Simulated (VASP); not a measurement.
Calculation: PBE GGA + U (Dudarev), VASP's PBE PAW potentials (set 64) (plane waves; VASP).

Input for VASP

**POSCAR**
```
TiSe2
1
    1.8054000000    -3.1270450000     0.0000000000
    1.8054000000     3.1270450000     0.0000000000
    0.0000000000     0.0000000000     6.1302000000
Ti Se
1 2
Direct
  0.0000000000   0.0000000000   0.0000000000
  0.3333330000   0.6666670000   0.2550000000
  0.6666670000   0.3333330000   0.7450000000
```

**KPOINTS**
```
K-points
0
gamma
 9 9 5
0 0 0
```

INCAR:
```
! general
SYSTEM   =TiSe2
PREC     =Accurate
ENCUT    =400   ! plane-wave cut-off (eV)
LREAL    =.FALSE.   ! projection in real space or not
LASPH    =.TRUE.   ! aspherical one-centre terms

! electronic loop
EDIFF    =1E-6   ! SCF stop (eV)
NELM     =100   ! most electronic steps
ALGO     =Normal   ! blocked Davidson
LMAXMIX  =4   ! l cut-off of mixed one-centre charges

! smearing
ISMEAR   =1   ! Methfessel-Paxton
SIGMA    =0.1   ! width (eV)

! functional
GGA      =PE   ! PBE

! DFT+U
LDAU     =.TRUE.
LDAUTYPE =2
LDAUL    =2 -1
LDAUU    =1.0 0
LDAUJ    =0 0
LDAUPRINT=1

! ions
ISIF     =2

! output
LWAVE    =.FALSE.
LCHARG   =.FALSE.
LORBIT   =10
```

POTCAR, in this order: Ti_sv Se (PBE.64 set). Program: vasp_std.

Task: Predict the energy per atom (σ→0), pressure, band gap (on the k-mesh).

Result: 
```json
{
  "energy per atom (σ→0)": "-5.819 eV/atom",
  "band gap (on the k-mesh)": "none (metal, semimetal or under 0.01 eV)",
  "pressure": "-2.60 GPa"
}
```

### OSZICAR
```
...
DAV:  10    -0.174574950361E+02   -0.24668E-02   -0.43178E-02  2112   0.155E+00    0.325E-01
DAV:  11    -0.174590246325E+02   -0.15296E-02   -0.54662E-02  2344   0.141E+00    0.373E-01
DAV:  12    -0.174564887524E+02    0.25359E-02   -0.14108E-02  2264   0.746E-01    0.562E-02
DAV:  13    -0.174564975453E+02   -0.87929E-05   -0.12971E-04  1760   0.850E-02    0.364E-02
DAV:  14    -0.174564755303E+02    0.22015E-04   -0.10210E-04  2464   0.491E-02    0.114E-02
DAV:  15    -0.174564737325E+02    0.17977E-05   -0.15531E-05  1984   0.227E-02    0.373E-03
DAV:  16    -0.174564741532E+02   -0.42068E-06   -0.91455E-07   984   0.579E-03
   1 F= -.17456474E+02 E0= -.17456373E+02  d E =-.303968E-03
```

The compound is TiSe2 in the 1T layered structure. The cell was not relaxed at this level. The run is one of a series of settings (LDAU = .TRUE., LDAUJ = 0 0, LDAUL = 2 -1, LDAUTYPE = 2, LDAUU = 1.0 0 against the base run), some of them coarse on purpose.
